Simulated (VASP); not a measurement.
# LiHgBr3 (Pm-3m) in VASP: a series of runs

LiHgBr3 is run at these levels: LDA; tasks: single point, relaxation of cell and atoms.

Program: VASP 6.6.1. These are calculated values, not measurements. Logs are shortened: lines on timing, memory, paths and dates and some standing lists are left out, and cuts for length are marked.

## 1. The cell of the first run

Symmetry: Pm-3m, No. 221, cubic system. The conventional cell has a = 5.388 Å, b = 5.388 Å, c = 5.388 Å, α = 90.00°, β = 90.00°, γ = 90.00°. Within 5.0 Å of Li (site symmetry m-3m) lie 12 Br at 3.81 Å and 8 Hg at 4.67 Å. Hg (site symmetry m-3m) has 6 Br at 2.69 Å within 3.6 Å. Br (site symmetry 4/mmm) has 2 Hg at 2.69 Å within 3.6 Å.

## 2. Single point, LDA

Input file INCAR:

```
PREC = Accurate
ENCUT = 520
EDIFF = 1E-7
ISMEAR = 1
SIGMA = 0.2
LREAL = False
LASPH = True
NELM = 60
ALGO = Normal
ISIF = 2
LWAVE = False
LCHARG = True
LELF = True
LVHAR = True
NBANDS = 26
```

Input file KPOINTS:

```
Automatic mesh
0
Gamma
  8 8 8
```

Input file POSCAR:

```
LiHgBr3
1.0
    5.3880603024      0.0000000000      0.0000000000
    0.0000000000      5.3880603024      0.0000000000
    0.0000000000      0.0000000000      5.3880603024
Li Hg Br
1 1 3
Direct
    0.0000000000      0.0000000000      0.0000000000
    0.5000000000      0.5000000000      0.5000000000
    0.0000000000      0.5000000000      0.5000000000
    0.5000000000      0.0000000000      0.5000000000
    0.5000000000      0.5000000000      0.0000000000
```

Potentials or basis: VASP PAW LDA potentials, release 64 (Li_sv, Hg, Br).

Launch:

```sh
cat potpaw_LDA.64/Li_sv/POTCAR potpaw_LDA.64/Hg/POTCAR potpaw_LDA.64/Br/POTCAR > POTCAR
mpirun -np 1 vasp_std > vasp.out
```

OUTCAR:

```text
PREC = Accurate
   ENCUT = 520
   EDIFF = 1E-7
   ISMEAR = 1
   LREAL = False
   LASPH = True
   NELM = 60
   ISIF = 2

 ion  position               nearest neighbor table
   1  0.000  0.000  0.000-
   2  0.500  0.500  0.500-   3 2.69   4 2.69   5 2.69   5 2.69   4 2.69   3 2.69
   3  0.000  0.500  0.500-   2 2.69   2 2.69
   4  0.500  0.000  0.500-   2 2.69   2 2.69
   5  0.500  0.500  0.000-   2 2.69   2 2.69

  LATTYP: Found a simple cubic cell.
 ALAT       =     5.3880603024

  Lattice vectors:

 A1 = (   5.3880603024,   0.0000000000,   0.0000000000)
 A2 = (   0.0000000000,   5.3880603024,   0.0000000000)
 A3 = (   0.0000000000,   0.0000000000,   5.3880603024)

Analysis of symmetry for initial positions (statically):
=====================================================================
 Subroutine PRICEL returns:
 Original cell was already a primitive cell.

 Routine SETGRP: Setting up the symmetry group for a
 simple cubic supercell.

 Subroutine GETGRP returns: Found 48 space group operations
 (whereof 48 operations were pure point group operations)
 out of a pool of 48 trial point group operations.

The static configuration has the point symmetry O_h .

Analysis of symmetry for dynamics (positions and initial velocities):
=====================================================================
 Subroutine PRICEL returns:
 Original cell was already a primitive cell.

 Routine SETGRP: Setting up the symmetry group for a
 simple cubic supercell.

 Subroutine GETGRP returns: Found 48 space group operations
 (whereof 48 operations were pure point group operations)
 out of a pool of 48 trial point group operations.

The dynamic configuration has the point symmetry O_h .

 Subroutine INISYM returns: Found 48 space group operations
 (whereof 48 operations are pure point group operations),
 and found     1 'primitive' translations

----------------------------------------------------------------------------------------

                                     Primitive cell

  volume of cell :     156.4218

  direct lattice vectors                    reciprocal lattice vectors
     5.388060302  0.000000000  0.000000000     0.185595547  0.000000000  0.000000000
     0.000000000  5.388060302  0.000000000     0.000000000  0.185595547  0.000000000
     0.000000000  0.000000000  5.388060302     0.000000000  0.000000000  0.185595547

  length of vectors
     5.388060302  5.388060302  5.388060302     0.185595547  0.185595547  0.185595547

  position of ions in fractional coordinates (direct lattice)
     0.000000000  0.000000000  0.000000000
     0.500000000  0.500000000  0.500000000
     0.000000000  0.500000000  0.500000000
     0.500000000  0.000000000  0.500000000
     0.500000000  0.500000000  0.000000000

  ion indices of the primitive-cell ions
   primitive index   ion index
                 1           1
                 2           2
                 3           3
                 4           4
                 5           5

----------------------------------------------------------------------------------------

 KPOINTS: Automatic mesh

Automatic generation of k-mesh.
 Grid dimensions read from file:
 generate k-points for:    8    8    8

 Generating k-lattice:

  Cartesian coordinates                     Fractional coordinates (reciprocal lattice)
     0.023199443  0.000000000  0.000000000     0.125000000  0.000000000  0.000000000
     0.000000000  0.023199443  0.000000000     0.000000000  0.125000000  0.000000000
     0.000000000  0.000000000  0.023199443     0.000000000  0.000000000  0.125000000

  Length of vectors
     0.023199443  0.023199443  0.023199443

  Shift w.r.t. Gamma in fractional coordinates (k-lattice)
     0.000000000  0.000000000  0.000000000

 Subroutine IBZKPT returns following result:
 ===========================================

 Found     35 irreducible k-points:

 Following reciprocal coordinates:
            Coordinates               Weight
  0.000000  0.000000  0.000000      1.000000
  0.125000  0.000000  0.000000      6.000000
  0.250000  0.000000  0.000000      6.000000
  0.375000  0.000000  0.000000      6.000000
  0.500000  0.000000  0.000000      3.000000
  0.125000  0.125000  0.000000     12.000000
[... 16 lines left out ...]
  0.375000  0.375000  0.125000     24.000000
  0.500000  0.375000  0.125000     24.000000
 [... further k-points ...]
   k-points           NKPTS =     35   k-points in BZ     NKDIM =     35   number of bands    NBANDS=     26
   number of dos      NEDOS =    301   number of ions     NIONS =      5
   total plane-waves  NPLWV =  64000
   dimension x,y,z NGX =    40 NGY =   40 NGZ =   40
   dimension x,y,z NGXF=    80 NGYF=   80 NGZF=   80
   ions per type =               1   1   3
   NGX,Y,Z   is equivalent  to a cutoff of  12.34, 12.34, 12.34 a.u.
   NGXF,Y,Z  is equivalent  to a cutoff of  24.68, 24.68, 24.68 a.u.
 SYSTEM =  unknown system
   PREC   = accura    normal or accurate (medium, high low for compatibility)
   ISTART =      0    job   : 0-new  1-cont  2-samecut
   ICHARG =      2    charge: 1-file 2-atom 10-const
   ISPIN  =      1    spin polarized calculation?
   LNONCOLLINEAR =      F non collinear calculations
   LSORBIT =      F    spin-orbit coupling
   LASPH  =      T    aspherical Exc in radial PAW
   ENCUT  =  520.0 eV  38.22 Ry    6.18 a.u.  10.02 10.02 10.02*2*pi/ulx,y,z
   NELM   =     60;   NELMIN=  2; NELMDL= -5     # of ELM steps
   EDIFF  = 0.1E-06   stopping-criterion for ELM
   LREAL  =      F    real-space projection
   EDIFFG = 0.1E-05   stopping-criterion for IOM
   NSW    =      0    number of steps for IOM
   IBRION =     -1    ionic relax: 0-MD 1-quasi-New 2-CG
   NFREE  =      0    steps in history (QN), initial steepest desc. (CG)
   ISIF   =      2    stress and relaxation
   ISYM   =      2    0-nonsym 1-usesym 2-fastsym
   POTIM  = 0.5000    time-step for ionic-motion
   TEBEG  =    0.0;   TEEND  =   0.0 temperature during run
   PSTRESS=    0.0 pullay stress
   NELECT =      36.0000    total number of electrons
   NUPDOWN=      -1.0000    fix difference up-down
   EMIN   =  10.00;   EMAX   =-10.00  energy-range for DOS
   EFERMI =   0.00;   METHOD = LEGACY
   ISMEAR =     1;   SIGMA  =   0.20  broadening in eV -4-tet -1-fermi 0-gaus
   EFERMI_NEDOS =   21; number of points for ismear=-14 and -15
   IALGO  =     38    algorithm
   IMIX   =      4    mixing-type and parameters
     AMIX     =   0.40;   BMIX     =  1.00
     AMIX_MAG =   1.60;   BMIX_MAG =  1.00
  volume/ion in A,a.u.               =      31.28       211.12
  Fermi-wavevector in a.u.,A,eV,Ry     =   1.003252  1.895871 13.694453  1.006514
  Thomas-Fermi vector in A             =   2.135791
   LORBIT       =      0    0 simple, 1 ext, 2 COOP (PROOUT), +10 PAW based schemes
   GGA     = CA    functional components
   LHFCALC =     F    Hartree Fock is set to
   AEXX    =    0.0000 exact exchange contribution
   IVDW    =     0    specifies the selected vdW correction
   LEPSILON=     F    determine dielectric tensor
   LRPA    =     F    only Hartree local field effects (RPA)
 non-spin polarized calculation
 Methfessel and Paxton  Order N= 1 SIGMA  =   0.20
  energy-cutoff  :      520.00
  volume of cell :      156.42
 maximum number of plane-waves:      4237
   NGX = 21   NGY = 21   NGZ = 21

 number of electron      35.9999986 magnetization

 Free energy of the ion-electron system (eV)
  ---------------------------------------------------
  ext. energy  EPLUGINS =         0.00000000
  ---------------------------------------------------
  free energy    TOTEN  =       -12.17313814 eV

  energy without entropy =      -12.17541853  energy(sigma->0) =      -12.17389827

 E-fermi :   0.2589     XC(G=0):  -8.0755

 val. band max:        0.2490404816   @ k =   0.1250   0.1250   0.1250
 cond. band min:       0.3982467480   @ k =   0.5000   0.5000   0.0000
 fundamental gap:      0.1492062665
 Fermi energy:         0.2589315756

 k-point     1 :       0.0000    0.0000    0.0000
  band No.  band energies     occupation
      1     -46.7788      2.00000
      2     -14.4310      2.00000
      3     -13.7843      2.00000
      4     -13.7843      2.00000
      5      -5.9068      2.00000
      6      -5.9068      2.00000
[... 18 lines left out ...]
     25       6.9257      0.00000
     26       7.7359      0.00000

 k-point     2 :       0.1250    0.0000    0.0000
  band No.  band energies     occupation
      1     -46.7789      2.00000
      2     -14.4052      2.00000
      3     -13.7902      2.00000
      4     -13.7836      2.00000
      5      -5.9218      2.00000
      6      -5.9218      2.00000
[... 18 lines left out ...]
     25       7.3263      0.00000
     26       7.8009      0.00000

 k-point     3 :       0.2500    0.0000    0.0000
  band No.  band energies     occupation
      1     -46.7788      2.00000
      2     -14.3384      2.00000
      3     -13.8078      2.00000
      4     -13.7819      2.00000
      5      -6.3391      2.00000
      6      -5.9565      2.00000
[... 18 lines left out ...]
     25       7.9845      0.00000
     26       7.9940      0.00000

 k-point     4 :       0.3750    0.0000    0.0000
  band No.  band energies     occupation
      1     -46.7788      2.00000
      2     -14.2631      2.00000
      3     -13.8324      2.00000
      4     -13.7802      2.00000
      5      -6.7387      2.00000
      6      -5.9895      2.00000
[... 18 lines left out ...]
     25       7.8465      0.00000
     26       8.2998      0.00000

 k-point     5 :       0.5000    0.0000    0.0000
  band No.  band energies     occupation
      1     -46.7789      2.00000
      2     -14.2279      2.00000
      3     -13.8461      2.00000
      4     -13.7796      2.00000
      5      -6.8871      2.00000
      6      -6.0028      2.00000
[... 18 lines left out ...]
     25       8.2531      0.00000
     26       8.5551      0.00000

 k-point     6 :       0.1250    0.1250    0.0000
  band No.  band energies     occupation
      1     -46.7788      2.00000
      2     -14.3793      2.00000
      3     -13.7923      2.00000
      4     -13.7863      2.00000
      5      -5.9378      2.00000
      6      -5.9256      2.00000
[... 427 lines left out ...]
 k-point    21 :       0.3750    0.2500    0.1250
  band No.  band energies     occupation
      1     -46.7788      2.00000
      2     -14.1428      2.00000
      3     -13.8282      2.00000
      4     -13.7992      2.00000
      5      -6.7462      2.00000
      6      -6.2918      2.00000
[... 18 lines left out ...]
     25       7.6589      0.00000
     26       8.1200      0.00000

 k-point    22 :       0.5000    0.2500    0.1250
  band No.  band energies     occupation
      1     -46.7789      2.00000
      2     -14.1063      2.00000
      3     -13.8408      2.00000
      4     -13.7987      2.00000
      5      -6.8881      2.00000
      6      -6.2973      2.00000
[... 18 lines left out ...]
     25       7.7221      0.00000
     26       8.0603      0.00000

 k-point    23 :       0.3750    0.3750    0.1250
  band No.  band energies     occupation
      1     -46.7789      2.00000
      2     -14.0645      2.00000
      3     -13.8291      2.00000
      4     -13.8160      2.00000
      5      -6.7991      2.00000
      6      -6.6303      2.00000
[... 18 lines left out ...]
     25       6.9184      0.00000
     26       7.8914      0.00000

 k-point    24 :       0.5000    0.3750    0.1250
  band No.  band energies     occupation
      1     -46.7789      2.00000
      2     -14.0257      2.00000
      3     -13.8380      2.00000
      4     -13.8202      2.00000
      5      -6.8966      2.00000
      6      -6.6869      2.00000
[... 18 lines left out ...]
     25       6.7195      0.00000
     26       7.7871      0.00000

 [... further k-points ...]
[... 5 lines left out ...]
  --------------------------------------------------------------------------------------
  -------------------------------------------------------------------------------------
  Total        0.2774250      0.2774250      0.2774250      0.0000000     -0.0000000     -0.0000000
  in kB        2.8415729      2.8415729      2.8415729      0.0000000     -0.0000000     -0.0000000
  external PRESSURE =       2.8415729 kB  Pullay stress =       0.0000000 kB

 VOLUME and BASIS-vectors are now :
 -----------------------------------------------------------------------------
  energy-cutoff  :      520.00
  volume of cell :      156.42
      direct lattice vectors                 reciprocal lattice vectors
     5.388060302  0.000000000  0.000000000     0.185595547  0.000000000  0.000000000
     0.000000000  5.388060302  0.000000000     0.000000000  0.185595547  0.000000000
     0.000000000  0.000000000  5.388060302     0.000000000  0.000000000  0.185595547

 POSITION                                       TOTAL-FORCE (eV/Angst)
 -----------------------------------------------------------------------------------
      0.00000      0.00000      0.00000         0.000000      0.000000      0.000000
      2.69403      2.69403      2.69403         0.000000      0.000000      0.000000
      0.00000      2.69403      2.69403         0.000000      0.000000      0.000000
      2.69403      0.00000      2.69403         0.000000      0.000000      0.000000
      2.69403      2.69403      0.00000         0.000000      0.000000      0.000000
 -----------------------------------------------------------------------------------
    total drift:                                0.000000     -0.000000     -0.000000

  FREE ENERGIE OF THE ION-ELECTRON SYSTEM (eV)
  ---------------------------------------------------
  free  energy   TOTEN  =       -12.1731381387 eV

  energy  without entropy=      -12.1754185276  energy(sigma->0) =      -12.17389827
```

Wall time 60 s (1 thread of AMD EPYC 9R45 (Zen 5), shared host); peak memory 0.25 GiB.

Results:

```
Free energy            : -12.1731 eV
Band gap on the k mesh : zero (bands 18 and 19 overlap by 1.55 eV)
```

Caveat: the cutoff is under 1.25 times the usual one of these potentials, so pressure, stress and relaxed cells hold a basis-set (Pulay) error; spin-orbit coupling is left out, which moves the levels of the heavy elements.

## 3. Relaxation of cell and atoms, LDA

This run uses another cell than the first one, of 32.54 Å³/atom.

Input file INCAR:

```
PREC     = Accurate       # precision mode
ENCUT    = 600            # plane-wave cutoff, eV
EDIFF    = 1E-6           # SCF threshold, eV
ISMEAR   = 1              # smearing method
SIGMA    = 0.2            # smearing width, eV
LREAL    = False          # projectors in reciprocal space
LASPH    = True           # aspherical terms in the spheres
NELM     = 80             # most SCF steps
ALGO     = Normal         # electronic algorithm
ISIF     = 3              # what is computed and relaxed
LWAVE    = False          # write WAVECAR
LCHARG   = False          # write CHGCAR
GGA      = CA             # functional
IBRION   = 2              # ionic algorithm
NSW      = 80             # ionic steps
EDIFFG   = -0.001         # ionic threshold
```

Input file KPOINTS:

```
regular mesh
0
Gamma
  8 8 8
```

Edit POSCAR of step 2 so:

```diff
@@ -2,5 +2,5 @@
 1.0
-    5.3880603024      0.0000000000      0.0000000000
-    0.0000000000      5.3880603024      0.0000000000
-    0.0000000000      0.0000000000      5.3880603024
+    5.4589240299      0.0000000000      0.0000000000
+    0.0000000000      5.4589240299      0.0000000000
+    0.0000000000      0.0000000000      5.4589240299
 Li Hg Br
```

Potentials or basis: VASP PAW LDA potentials, release 64 (Li_sv, Hg, Br).

Launch:

```sh
cat potpaw_LDA.64/Li_sv/POTCAR potpaw_LDA.64/Hg/POTCAR potpaw_LDA.64/Br/POTCAR > POTCAR
mpirun -np 1 vasp_std > vasp.out
```

It took 5.4 min on 1 thread of AMD EPYC 9R45 (Zen 5), shared host; peak memory 0.34 GiB.

Results (log left out):

```
Free energy                           : -12.1742 eV
Relaxed volume                        : 31.54 Å³/atom
Relaxed cell                          : a = 5.403 Å, b = 5.403 Å, c = 5.403 Å, α = 90.00°, β = 90.00°, γ = 90.00°
Space group after relaxing (to 0.1 Å) : Pm-3m (No. 221)
Energy gained by relaxing             : 3.1 meV/atom
Ionic steps                           : 18
Pressure after relaxing               : 0.0 GPa
Band gap on the k mesh                : zero (bands 18 and 19 overlap by 1.51 eV)
```

Step by step:
```
step  energy change (eV)  largest force (eV/Å)  pressure (GPa)  volume (Å³)
   1              0.0000                0.0000           -0.97       162.68
   2             -0.0152                0.0000           -0.09       158.09
   3             -0.0153                0.0000            0.02       157.67
   4             -0.0153                0.0000           -0.01       157.76
   5             -0.0153                0.0000           -0.01       157.76
   6             -0.0153                0.0000           -0.01       157.76
   7             -0.0153                0.0000           -0.01       157.76
   8             -0.0153                0.0000           -0.01       157.76
   9             -0.0153                0.0000           -0.01       157.76
  10             -0.0153                0.0000           -0.01       157.76
  11             -0.0153                0.0000           -0.01       157.76
  12             -0.0153                0.0000           -0.01       157.76
  13             -0.0153                0.0000           -0.01       157.76
  14             -0.0153                0.0000           -0.01       157.76
  15             -0.0153                0.0000           -0.01       157.76
  16             -0.0153                0.0000           -0.01       157.75
  17             -0.0153                0.0000           -0.01       157.74
  18             -0.0153                0.0000            0.00       157.71
```

Final structure:
```xyz
5
Lattice="5.4028 0.0000 0.0000 0.0000 5.4028 0.0000 0.0000 0.0000 5.4028" Properties=species:S:1:pos:R:3 pbc="T T T"
Li    0.0000    0.0000    0.0000
Hg    2.7014    2.7014    2.7014
Br    0.0000    2.7014    2.7014
Br    2.7014    0.0000    2.7014
Br    2.7014    2.7014    0.0000
```

Levels at points of the mesh, in eV from the Fermi level:
```tsv
k point	band 16	band 17	band 18	band 19	band 20	band 21
(0.00, 0.00, 0.00)	-1.44	-1.37	-1.37	-1.37	2.20	6.18
(0.50, 0.00, 0.00)	-1.63	-1.40	-1.40	2.57	3.93	3.97
(0.50, 0.50, 0.00)	-1.59	-0.78	0.13	4.15	4.16	5.03
(0.50, 0.50, 0.50)	-0.77	0.15	0.15	2.96	4.65	4.65
```

Caveat: the cutoff is under 1.25 times the usual one of these potentials, so pressure, stress and relaxed cells hold a basis-set (Pulay) error; spin-orbit coupling is left out, which moves the levels of the heavy elements.

The gap in the log of VASP goes by the Fermi energy; the results here count the filled bands.